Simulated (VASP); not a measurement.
Output of a VASP run:

### OSZICAR
```
       N       E                     dE             d eps       ncg     rms          rms(c)
DAV:   1     0.429612069615E+02    0.42961E+02   -0.47846E+03   280   0.720E+02
DAV:   2    -0.375132009269E+01   -0.46713E+02   -0.43616E+02   348   0.161E+02
DAV:   3    -0.112874102392E+02   -0.75361E+01   -0.74868E+01   526   0.398E+01
DAV:   4    -0.113806136011E+02   -0.93203E-01   -0.93197E-01   350   0.681E+00
DAV:   5    -0.113820796769E+02   -0.14661E-02   -0.14661E-02   428   0.720E-01    0.288E+00
DAV:   6    -0.111883178553E+02    0.19376E+00   -0.24266E-01   336   0.185E+00    0.175E+00
DAV:   7    -0.111769296274E+02    0.11388E-01   -0.11329E-01   372   0.140E+00    0.767E-01
DAV:   8    -0.111855785984E+02   -0.86490E-02   -0.16829E-02   364   0.691E-01    0.259E-01
DAV:   9    -0.111854885083E+02    0.90090E-04   -0.48356E-04   394   0.136E-01    0.215E-01
DAV:  10    -0.111857672478E+02   -0.27874E-03   -0.68410E-04   340   0.131E-01    0.751E-02
DAV:  11    -0.111858032176E+02   -0.35970E-04   -0.96277E-05   388   0.525E-02    0.458E-02
DAV:  12    -0.111858072481E+02   -0.40306E-05   -0.42602E-05   378   0.364E-02    0.360E-02
DAV:  13    -0.111858060466E+02    0.12015E-05   -0.63163E-06   364   0.173E-02    0.511E-03
DAV:  14    -0.111858060191E+02    0.27442E-07   -0.27634E-07   218   0.327E-03
   1 F= -.11185806E+02 E0= -.11185806E+02  d E =-.172974-111
```

File OUTCAR:
```
------------------------ aborting loop because EDIFF is reached ----------------------------------------
  FORCE on cell =-STRESS in cart. coord.  units (eV):
  Direction    XX          YY          ZZ          XY          YZ          ZX
  --------------------------------------------------------------------------------------
  Total       -0.6648748     -0.6648748     -0.6648748     -0.0000000      0.0000000     -0.0000000
  in kB      -19.5836324    -19.5836324    -19.5836324     -0.0000000      0.0000000     -0.0000000
  external PRESSURE =     -19.5836324 kB  Pullay stress =       0.0000000 kB
  volume of cell :       54.39
      direct lattice vectors                 reciprocal lattice vectors
     0.000000000  3.007293000  3.007293000    -0.166262483  0.166262483  0.166262483
     3.007293000  0.000000000  3.007293000     0.166262483 -0.166262483  0.166262483
     3.007293000  3.007293000  0.000000000     0.166262483  0.166262483 -0.166262483
 POSITION                                       TOTAL-FORCE (eV/Angst)
 -----------------------------------------------------------------------------------
      4.51094      4.51094      4.51094         0.000000      0.000000      0.000000
      1.50365      1.50365      1.50365        -0.000000     -0.000000     -0.000000
      0.00000      0.00000      0.00000        -0.000000      0.000000     -0.000000
 -----------------------------------------------------------------------------------
    total drift:                                0.000000      0.000000      0.000000
  FREE ENERGIE OF THE ION-ELECTRON SYSTEM (eV)
  ---------------------------------------------------
  free  energy   TOTEN  =       -11.1858060191 eV

  energy  without entropy=      -11.1858060191  energy(sigma->0) =      -11.18580602
```
(Selected blocks of OUTCAR.)

**POSCAR**
```
Li2Se
1
    0.0000000000     3.0072930000     3.0072930000
    3.0072930000     0.0000000000     3.0072930000
    3.0072930000     3.0072930000     0.0000000000
Li Se
2 1
Direct
  0.7500000000   0.7500000000   0.7500000000
  0.2500000000   0.2500000000   0.2500000000
  0.0000000000   0.0000000000   0.0000000000
```

Q: Reconstruct the remaining input files.

A: Several could match; the one computed here: the input of the run itself, PBE GGA, plane waves, VASP's PBE PAW potentials (set 64).

KPOINTS:
```
Automatic mesh
0
Gamma
5 5 5
0 0 0
```

INCAR:
```
ALGO = Normal
EDIFF = 1E-6
ENCUT = 400
GGA = PE
ISIF = 2
ISMEAR = 0
LASPH = .TRUE.
LCHARG = .FALSE.
LMAXMIX = 4
LREAL = .FALSE.
LWAVE = .FALSE.
NBANDS = 14
NELM = 100
PREC = Accurate
SIGMA = 0.01
SYSTEM = Li2Se
```

POTCAR, in this order: Li_sv Se (PBE.64 set). Program: vasp_std.

At this cut-off the stress carries a Pulay error, which pulls relaxed volumes low.

The structure comes from a computed database's Li2Se entry; how it stands against other phases isn't given here. The cell was not relaxed at this level. The run is one of a series of settings (NBANDS = 14 against the base run), some of them coarse on purpose.
